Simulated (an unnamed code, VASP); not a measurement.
# Cross-check of C (C/Pt(111)) between VASP and the unnamed code

Wanted: the spread between two codes on one cell, functional and k mesh. The cell is taken from a series of runs on this material, whose earlier steps may have relaxed, scaled, displaced or heated it; both programs get it as it stands.

Method: plane waves, with VASP 6.6.1 beside it; PBEsol, in the unnamed code.

## Step 1: The starting structure

The cell holds 1 atom: 1 C. Its edges and angles: a = 5.544 Å, b = 5.544 Å, c = 26.159 Å, α = 90.0°, β = 90.0°, γ = 60.0°. Vacuum lies along c.

## Step 2: unnamed code: single point, PBEsol

The unnamed code runs on its default PAW (the set named soft_2) files.

A single point takes one fixed geometry, so differences don't come from the geometry; what else differs is listed under the comparison.

Contents of input.yaml:

```yaml
crystal:
  lattice:
    - [5.5437171645, 1.0e-10, 0.0]
    - [2.7718585822, 4.8009998959, 0.0]
    - [0.0, 0.0, 26.1588668258]
  atoms:
    - { symbol: C, position: [0.1666666667, 0.1666666667, 0.6435480367], spin: 1.0 }
magnetization:
  spin_polarized: true
kpoints:
  mp_grid: { grid: [6, 6, 1] }
hamiltonian:
  xc: pbesol
scf:
  occupations: { method: fermi_dirac, width: 0.1 }
  convergence: { dr2_threshold: 1.0e-08 }
efield:
  axis: 3
  dipole_correction: true
  ramp_position: 0.97
  ramp_width: 0.06
output:
  write_potential: true
  write_density: true
  volumetric_format: npy
```

Started as:

```console
$ dft run input.yaml --threads 4 --pin off --max-ram 12288MiB --backend cpu --events-out ev --progress --plain --runs-dir out
```

Numbers of over 12 decimals in the logs are rounded to 6 here.

Output:

```text
Engine: dft, x86_64-unknown-linux-gnu
Pseudopotentials: kind: paw
Pseudopotential: C, paw, valence charge 4, recommended cutoff 420 eV (normal), C.paw
Functional definition: PBEsol
  exchange = pbesol_x
  correlation = pbesol_c
Crystal: 1 atoms, lattice volume = 696.228 Å³
Basis set: ecut = 420 eV, 13659 PW (Γ)
Bands: 7, of which v1, the nominal top of the filled ones, is band 2 counted from 1 (1 counted from 0)
Symmetry: 12 space group operations
k-points: 7 of 36
Non-local potential: C, projectors of the file, l = 0: 2, l = 1: 2, l = 2: 1
PAW form: soft (Blöchl's): semilocal exchange-correlation on the pseudo side does not see the compensation charge
PAW frozen core: C, regenerated for the run's functional, and the local potential with it (the file was generated under x = pbe(κ = 0.804, μ = 0.219515), c = pbe(β = 0.066725))
PAW one-centre angular grid: C, 110 points (default); XC on 64 Gauss nodes
Initial density: superposition of atomic densities (neutral atoms: chi_scale 0, normalization atom)
Starting moments: Σ|m| = 1 μB on 1 of 1 site
Initial wavefunctions: pseudopotential atomic-orbital guess
Functional: x = pbesol(κ = 0.804, μ = 0.123457), c = pbesol(β = 0.046)
iter 1 solved again at ethr=2.63e-5 eV; its pass at ethr=3.10e-3 eV (dr2=1.05e-3 eV) is discarded
SCF iter   1: F=—  HF=-238.174605 eV  |F-HF|=—  |Δ(HF+E_count)|=         —  Δρ=7.41e-3 (↑7.41e-3 ↓7.18e-3)  dr2=1.15e-3  dr2_m=3.40e-1  M=2.000 μB ∫|m|=2.000 μB  β_m=1.00  ethr=2.63e-5  p=0.000 e·Å  D=3.70e-10 V/Å  ΔV_dip=-0.00 eV  dr2_dipole=1.28e-13  V_vac-E_F(+/−)=5.69/5.69 eV  ⟨swp⟩=1.1  Hψ=943  notcnv=0
efield: sawtooth ramp at fractional position 0.9700 (set: `efield.ramp_position`, or a place that a band, a saddle search or an elastic batch's reference lends), width 0.0600; the density the first Hamiltonian is built on has a dipole p = 0.000 e·Å; the dipole correction subtracts the counter field D = 3.70e-10 V/Å, which shifts the + side's vacuum level by -0.00 eV against the − side's; the planar-averaged density in the ramp window peaks in size at 1.2e-8 e/Å³
preconditioner: auto → none  [insulator: Δε(μ)=1.078 eV  Ē_g=4.685 eV  σ=0.100 eV  W_gap=0.51  n_scr=8 (ndim 8)  ℏωp=2.0 eV  f_vac=0.844  D(μ)=6.48/eV (n_scr^D=10)  ε∞_Penn≈1.2]
SCF iter   2: F=—  HF=-238.424582 eV  |F-HF|=—  |Δ(HF+E_count)|=   2.50e-1  Δρ=7.71e-4 (↑7.71e-4 ↓2.47e-4)  dr2=3.73e-3  dr2_m=1.61e-3  M=2.000 μB ∫|m|=2.000 μB  β_m=1.00  ethr=2.63e-5  p=0.000 e·Å  D=7.79e-8 V/Å  ΔV_dip=-0.00 eV  dr2_dipole=1.26e-12  V_vac-E_F(+/−)=6.12/6.12 eV  ⟨swp⟩=3.1  Hψ=210  notcnv=0  κ⁻¹=1.0e0(r=1)
SCF iter   3: F=—  HF=-238.464898 eV  |F-HF|=—  |Δ(HF+E_count)|=   4.03e-2  Δρ=8.05e-4 (↑8.05e-4 ↓2.00e-4)  dr2=1.07e-2  dr2_m=6.03e-4  M=2.000 μB ∫|m|=2.000 μB  β_m=1.00  ethr=2.63e-5  p=-0.000 e·Å  D=-1.70e-7 V/Å  ΔV_dip=0.00 eV  dr2_dipole=3.49e-12  V_vac-E_F(+/−)=6.21/6.21 eV  ⟨swp⟩=2.0  Hψ=133  notcnv=0  κ⁻¹=3.2e-3(r=2)
SCF iter   4: F=—  HF=-238.480015 eV  |F-HF|=—  |Δ(HF+E_count)|=   1.51e-2  Δρ=2.72e-4 (↑2.72e-4 ↓4.46e-5)  dr2=1.01e-3  dr2_m=9.45e-5  M=2.000 μB ∫|m|=2.000 μB  β_m=1.00  ethr=2.63e-5  p=0.000 e·Å  D=9.13e-7 V/Å  ΔV_dip=-0.00 eV  dr2_dipole=2.34e-13  V_vac-E_F(+/−)=5.92/5.92 eV  ⟨swp⟩=2.2  Hψ=181  notcnv=0  κ⁻¹=3.3e-4(r=3)
SCF iter   5: F=—  HF=-238.490470 eV  |F-HF|=—  |Δ(HF+E_count)|=   1.05e-2  Δρ=1.85e-4 (↑1.85e-4 ↓1.30e-4)  dr2=1.11e-3  dr2_m=7.12e-6  M=2.000 μB ∫|m|=2.000 μB  β_m=1.00  ethr=2.52e-5  p=0.000 e·Å  D=9.47e-7 V/Å  ΔV_dip=-0.00 eV  dr2_dipole=7.35e-13  V_vac-E_F(+/−)=5.91/5.91 eV  ⟨swp⟩=1.9  Hψ=127  notcnv=0  κ⁻¹=6.6e-6(r=4)
SCF iter   6: F=—  HF=-238.494873 eV  |F-HF|=—  |Δ(HF+E_count)|=   4.40e-3  Δρ=1.11e-4 (↑1.11e-4 ↓1.92e-5)  dr2=7.14e-5  dr2_m=2.65e-5  M=2.000 μB ∫|m|=2.000 μB  β_m=1.00  ethr=2.52e-5  p=0.000 e·Å  D=3.51e-7 V/Å  ΔV_dip=-0.00 eV  dr2_dipole=2.74e-13  V_vac-E_F(+/−)=6.01/6.01 eV  ⟨swp⟩=2.0  Hψ=134  notcnv=0  κ⁻¹=2.8e-7(r=5)
SCF iter   7: F=—  HF=-238.497263 eV  |F-HF|=—  |Δ(HF+E_count)|=   2.39e-3  Δρ=1.16e-4 (↑1.16e-4 ↓3.36e-5)  dr2=2.00e-4  dr2_m=1.14e-5  M=2.000 μB ∫|m|=2.000 μB  β_m=1.20  ethr=1.78e-6  p=0.000 e·Å  D=4.76e-7 V/Å  ΔV_dip=-0.00 eV  dr2_dipole=7.55e-14  V_vac-E_F(+/−)=6.02/6.02 eV  ⟨swp⟩=2.0  Hψ=142  notcnv=0
Mixer restart at iter 7: flushing history
spin-set hold released at iteration 7 (site moments contracting): the magnetisation degrees of freedom join the quasi-Newton model from the next iteration; the mixer history was flushed
SCF iter   8: F=—  HF=-238.498291 eV  |F-HF|=—  |Δ(HF+E_count)|=   1.03e-3  Δρ=5.60e-5 (↑4.28e-5 ↓5.60e-5)  dr2=6.60e-5  dr2_m=2.64e-6  M=2.000 μB ∫|m|=2.000 μB  β_m=1.20  ethr=1.78e-6  p=0.000 e·Å  D=5.35e-7 V/Å  ΔV_dip=-0.00 eV  dr2_dipole=1.50e-14  V_vac-E_F(+/−)=6.01/6.01 eV  ⟨swp⟩=2.4  Hψ=145  notcnv=0  κ⁻¹=1.0e0(r=1)
density mixer auto → broyden: gapped, with few screened modes (density of states about μ 2.02 of a free-electron gas's, 8 screened modes)
SCF iter   9: F=—  HF=-238.499215 eV  |F-HF|=—  |Δ(HF+E_count)|=   9.24e-4  Δρ=4.72e-5 (↑4.72e-5 ↓2.30e-5)  dr2=1.73e-5  dr2_m=1.13e-6  M=2.000 μB ∫|m|=2.000 μB  β_m=1.20  ethr=1.65e-6  p=0.000 e·Å  D=5.79e-7 V/Å  ΔV_dip=-0.00 eV  dr2_dipole=9.21e-15  V_vac-E_F(+/−)=6.00/6.00 eV  ⟨swp⟩=2.1  Hψ=130  notcnv=0  κ⁻¹=1.6e-1(r=2)
SCF iter  10: F=—  HF=-238.499393 eV  |F-HF|=—  |Δ(HF+E_count)|=   1.78e-4  Δρ=3.87e-5 (↑3.87e-5 ↓2.58e-5)  dr2=1.35e-5  dr2_m=2.98e-7  M=2.000 μB ∫|m|=2.000 μB  β_m=1.20  ethr=4.34e-7  p=0.000 e·Å  D=6.04e-7 V/Å  ΔV_dip=-0.00 eV  dr2_dipole=4.84e-15  V_vac-E_F(+/−)=6.00/6.00 eV  ⟨swp⟩=2.0  Hψ=112  notcnv=0  κ⁻¹=5.5e-3(r=3)
SCF iter  11: F=—  HF=-238.499494 eV  |F-HF|=—  |Δ(HF+E_count)|=   1.01e-4  Δρ=5.80e-5 (↑5.80e-5 ↓1.27e-5)  dr2=7.10e-6  dr2_m=7.95e-6  M=2.000 μB ∫|m|=2.000 μB  β_m=1.20  ethr=3.37e-7  p=0.000 e·Å  D=6.69e-7 V/Å  ΔV_dip=-0.00 eV  dr2_dipole=1.11e-15  V_vac-E_F(+/−)=5.99/5.99 eV  ⟨swp⟩=2.5  Hψ=133  notcnv=0  κ⁻¹=1.4e-3(r=4)
SCF iter  12: F=—  HF=-238.499472 eV  |F-HF|=—  |Δ(HF+E_count)|=   2.18e-5  Δρ=3.03e-5 (↑3.03e-5 ↓3.73e-6)  dr2=2.73e-6  dr2_m=1.65e-6  M=2.000 μB ∫|m|=2.000 μB  β_m=1.20  ethr=1.78e-7  p=0.000 e·Å  D=6.21e-7 V/Å  ΔV_dip=-0.00 eV  dr2_dipole=6.33e-15  V_vac-E_F(+/−)=6.00/6.00 eV  ⟨swp⟩=2.0  Hψ=132  notcnv=0  κ⁻¹=8.2e-4(r=5)
SCF iter  13: F=—  HF=-238.499450 eV  |F-HF|=—  |Δ(HF+E_count)|=   2.20e-5  Δρ=6.57e-6 (↑6.57e-6 ↓2.73e-6)  dr2=2.32e-7  dr2_m=5.82e-8  M=2.000 μB ∫|m|=2.000 μB  β_m=1.20  ethr=6.83e-8  p=0.000 e·Å  D=6.22e-7 V/Å  ΔV_dip=-0.00 eV  dr2_dipole=5.82e-15  V_vac-E_F(+/−)=6.00/6.00 eV  ⟨swp⟩=1.5  Hψ=105  notcnv=0  κ⁻¹=2.6e-4(r=6)
SCF iter  14: F=—  HF=-238.499513 eV  |F-HF|=—  |Δ(HF+E_count)|=   6.24e-5  Δρ=1.83e-6 (↑1.83e-6 ↓9.29e-7)  dr2=1.34e-8  dr2_m=3.85e-9  M=2.000 μB ∫|m|=2.000 μB  β_m=1.20  ethr=5.81e-9  p=0.000 e·Å  D=6.69e-7 V/Å  ΔV_dip=-0.00 eV  dr2_dipole=1.20e-17  V_vac-E_F(+/−)=6.00/6.00 eV  ⟨swp⟩=2.0  Hψ=133  notcnv=0  κ⁻¹=4.0e-5(r=7)
SCF iter  15: F=-238.499514 eV  HF=-238.499514 eV  |F-HF|=3.45e-9  |Δ(HF+E_count)|=   1.19e-6  Δρ=5.85e-7 (↑5.42e-7 ↓5.85e-7)  dr2=2.40e-9  dr2_m=3.79e-11  M=2.000 μB ∫|m|=2.000 μB  ethr=2.50e-10  p=0.000 e·Å  D=6.74e-7 V/Å  ΔV_dip=-0.00 eV  dr2_dipole=1.07e-17  V_vac-E_F(+/−)=6.00/6.00 eV  ⟨swp⟩=4.9  Hψ=443  notcnv=0
SCF 1 converged in 15 iterations: F = -238.499514 eV  dr2 = 2.40e-9
  greatest PAW one-centre occupation: 0.778 electrons in one spin orbital (limit 2), on the C atom at site 0 (counted from 0), in its partial waves of l = 0
WARN: The output density's exchange-correlation potential varies sharply where the density is thin. Do not read a vacuum level from v_tot or v_xc, or from such a field of the output density. On a cell that repeats whose density bears no net charge and no dipole along the vacuum's axis use v_es (v_loc + v_h of the components); under efield.dipole_correction with no amplitude use v_es + v_field, which holds any externa [...]
this state was not tested for a lower state beside it, because the mixer in use, unlike msr1, does not test its closes by its own steps (another_mixer; see scf.mixing.algorithm and scf.lower_state_search)
SCF converged after 15 iterations
Magnetization: 2.0000 μB (3.0000 up, 1.0000 down)
Absolute magnetization: 2.0002 μB (∫|ρ↑−ρ↓|, with the PAW one-centre terms)
Spin contamination: 0.0015 ħ² per cell (⟨S²⟩ above its minimum at these occupations)
Per-site moments (μB) at R_I (Å): [(1.977624, 2.286783)]
Free energy (F): -238.499514 eV
Harris-Foulkes:  -238.499514 eV  (|F-HF|=3.45e-9)
Internal energy: -238.312140 eV  (E = F + TS)
E sigma→0 (E₀):  -238.405827 eV
Entropy (-TS):   -0.187374 eV (-187.374 meV/atom)
Fermi energy:    -5.825618 eV
Dipole field:    D = 0.000001 V/Å  (p = 0.000003 e·Å, saw-weighted, corrected)
Work function:   Φ+ = 5.9959 eV   Φ− = 5.9959 eV
Levels:          The Fermi level and band energies are counted from a zero that moves with the ramp; work functions are not
--- Per-component energies (eV) ---
  E_band       = -37.782917
  E_kinetic    = 73.532241
  E_local      = -389.179922  (includes V_loc(G=0)·N_el)
  E_nonlocal   = 29.454314
  E_hartree    = 152.044545
  E_xc         = -41.624503
  E_vxc        = -51.121827  (∫ρ·V_xc dr)
  E_paw        = -93.570985  (= ΣΔE_a)
  E_vpaw       = -4.556794  (= ΣTr[D̂ρ^β])
  E_aug_tail   = 0.000001  (compensation charges beyond the density's cutoff)
  E_efield     = 0.000000  (sawtooth field / dipole correction)
  E_vefield    = -0.000010  (∫n·V_field dr)
  E_ewald      = 31.011067
  E_core_change = 0.021101  (= ΣΔE_core)
  E_smearing   = -0.187374  (= −TS)
  E_closure    = -0.000000  (closes the sum)
  Σ components = -238.499514   (vs F -238.499514, Δ=0.00e0)
--- Band table (eV; the first three rows and the last of 14) ---
  k-point 0 ↑: bands = ["-14.3809", "-5.9160", "-5.8351", "-5.8351", "-0.6808", "0.0365", "0.2118"]
  k-point 1 ↑: bands = ["-14.3781", "-5.9097", "-5.8698", "-5.8424", "-0.4738", "0.2062", "0.3943"]
  k-point 2 ↑: bands = ["-14.3726", "-5.9369", "-5.8971", "-5.8569", "0.1112", "0.7153", "0.9401"]
  k-point 6 ↓: bands = ["-11.6020", "-3.4221", "-3.4221", "-3.3221", "2.0770", "2.0770", "2.2327"]
```

The job ended after 6.2 s (4 threads of Intel Xeon Platinum 8259CL at 2.50GHz (Skylake/Cascade Lake), shared host; peak memory 0.79 GiB).

## Step 3: VASP: single point, PBEsol

The same cell, functional, mesh and smearing now go to VASP, with its own data sets.

Lines of VASP's logs that name or quote its potential files are left out.

Contents of INCAR:

```
SYSTEM = C
PREC = Accurate
ENCUT = 520
EDIFF = 1E-06
NELM = 200
ISMEAR = -1
SIGMA = 0.1
LREAL = .FALSE.
ALGO = Normal
GGA = PS
NBANDS = 10
ISPIN = 2
MAGMOM = 1.98
LORBIT = 11
LWAVE = .FALSE.
LCHARG = .FALSE.
ISIF = 2
LDIPOL = .TRUE.
IDIPOL = 3
DIPOL = 0.5 0.5 0.644
LVHAR = .TRUE.
LASPH = .TRUE.
GGA_COMPAT = .FALSE.
NELMDL = -8
KPAR = 4
```

Contents of POSCAR:

```
C
1.0
    5.5437171645      0.0000000001      0.0000000000
    2.7718585822      4.8009998959      0.0000000000
    0.0000000000      0.0000000000     26.1588668258
C
1
Direct
    0.1666666667      0.1666666667      0.6435480367
```

Contents of KPOINTS:

```
Automatic mesh
0
Gamma
6 6 1
0 0 0
```

Potentials, in the order of the species: C (PBE family, release 64).

Started as:

```console
$ mpirun -np 4 vasp_std
```

Output:

```text
[banner, memory and clock lines left out]
running    4 mpi-ranks, on    1 nodes
 distrk:  each k-point on    1 cores,    4 groups
 distr:  one band on    1 cores,    1 groups

 POSCAR found type information on POSCAR C
 POSCAR found :  1 types and       1 ions
|                                                                             |
|               ----> ADVICE to this user running VASP <----                  |
|                                                                             |
|     You enforced a specific xc type in the INCAR file but a different       |
|     [... a line on the potential file left out ...]
|     I HOPE YOU KNOW WHAT YOU ARE DOING!                                     |
|                                                                             |

 LDA part: xc-table for (Slater+PW92), standard interpolation
 POSCAR, INCAR and KPOINTS ok, starting setup
 FFT: planning ... GRIDC
 FFT: planning ... GRID_SOFT
 FFT: planning ... GRID
 WAVECAR not read
 entering main loop
       N       E                     dE             d eps       ncg     rms          rms(c)
DAV:   1     0.205092119970E+02    0.20509E+02   -0.67245E+02   280   0.168E+02
DAV:   2     0.185336403547E+01   -0.18656E+02   -0.16920E+02   446   0.301E+01
DAV:   3    -0.124487426409E+01   -0.30982E+01   -0.23416E+01   364   0.154E+01
DAV:   4    -0.144160829812E+01   -0.19673E+00   -0.14829E+00   308   0.336E+00
DAV:   5    -0.144513292051E+01   -0.35246E-02   -0.35170E-02   358   0.629E-01
DAV:   6    -0.144516362161E+01   -0.30701E-04   -0.30699E-04   320   0.578E-02
DAV:   7    -0.144516459482E+01   -0.97321E-06   -0.97351E-06   352   0.101E-02
DAV:   8    -0.144516462193E+01   -0.27109E-07   -0.27498E-07   300   0.140E-03    0.904E-01
DAV:   9    -0.145943228169E+01   -0.14268E-01   -0.17045E-02   288   0.862E-01    0.471E-01
DAV:  10    -0.146997769884E+01   -0.10545E-01   -0.36131E-03   296   0.334E-01    0.913E-02
DAV:  11    -0.146896345262E+01    0.10142E-02   -0.10383E-03   304   0.109E-01    0.647E-02
DAV:  12    -0.146872048936E+01    0.24296E-03   -0.13658E-04   322   0.459E-02    0.480E-02
DAV:  13    -0.146901640033E+01   -0.29591E-03   -0.54924E-05   320   0.346E-02    0.438E-02
DAV:  14    -0.146923395676E+01   -0.21756E-03   -0.34024E-05   292   0.268E-02    0.583E-02
[...]
DAV:  24    -0.147163380766E+01   -0.34500E-04   -0.16543E-06   286   0.320E-03    0.901E-04
DAV:  25    -0.147164361680E+01   -0.98091E-05   -0.26289E-07   306   0.193E-03    0.200E-04
DAV:  26    -0.147165172446E+01   -0.81077E-05   -0.15289E-07   310   0.127E-03    0.258E-04
DAV:  27    -0.147165911696E+01   -0.73925E-05   -0.13014E-07   306   0.102E-03    0.111E-04
DAV:  28    -0.147166142386E+01   -0.23069E-05   -0.10543E-08   328   0.384E-04    0.537E-05
DAV:  29    -0.147166288502E+01   -0.14612E-05   -0.33004E-09   310   0.230E-04    0.372E-05
DAV:  30    -0.147166427109E+01   -0.13861E-05   -0.69001E-09   308   0.238E-04    0.220E-05
DAV:  31    -0.147166470052E+01   -0.42943E-06   -0.14730E-09   318   0.122E-04
   1 F= -.14716647E+01 E0= -.13779796E+01  d E =-.187370E+00  mag=     2.0000
```

[end of part 1 of 2]

[Lines on the potential files, build, host, timing and source positions are cut from VASP's logs without a mark.]

[Logs are printed without paths, hosts, clocks, repeated set-up lines and the standing remarks that a program may print on its own settings, such as how far it seeks lower states.]

[Hosts, paths, dates, database ids (printed as entryN), source tags and the programs' standing remarks are cut or masked in the printed files.]

[VASP runs that did not converge can be left out without a line of their own.]
